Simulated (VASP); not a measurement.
Li$_{2}$O (antifluorite) is relaxed at rising pressure, each step from the one before. Symmetry mostly holds the structure type, and other phases were not tried. The mesh follows the cell, and a change of mesh leaves a small step in the series.

Here is the system:

Li₂O is taken in the cubic space group Fm-3m (No. 225), the anti-fluorite structure, Pearson symbol cF12. Conventional cell: a = b = c = 4.583 Å, α = β = γ = 90.00°. Li on 8c is coordinated by 4 O at 1.985 Å (tetrahedral). O on 4a is surrounded by 8 Li at 1.985 Å (cubic). (Neighbours: up to the widest gap in distance over summed covalent radii, below 1.35, at either atom; cation-cation and far metal-metal contacts left out.)
(The calculation used a cell of 3 atoms; values per cell refer to that cell.)

The numbers are results of PBEsol GGA, VASP's PBE PAW potentials (set 64) (plane waves; VASP 6.6.1), not measurements. Numerical set-up: 620 eV cut-off, 8×8×8 Γ-centred mesh, Gaussian smearing of 0.050 eV, potentials Li_sv O.

```csv
P (GPa),V (Å³/atom),H − H(0) (eV/atom),space group,k-mesh
0,8.02,0.000,Fm-3m,8×8×8
5,7.59,0.245,Fm-3m,8×8×8
10,7.25,0.478,Fm-3m,9×9×9
20,6.75,0.918,Fm-3m,9×9×9
30,6.37,1.329,Fm-3m,9×9×9
45,5.94,1.908,Fm-3m,9×9×9
```

Pressures at which the relaxation failed are left out.

The compound is Li2O in the antifluorite structure.
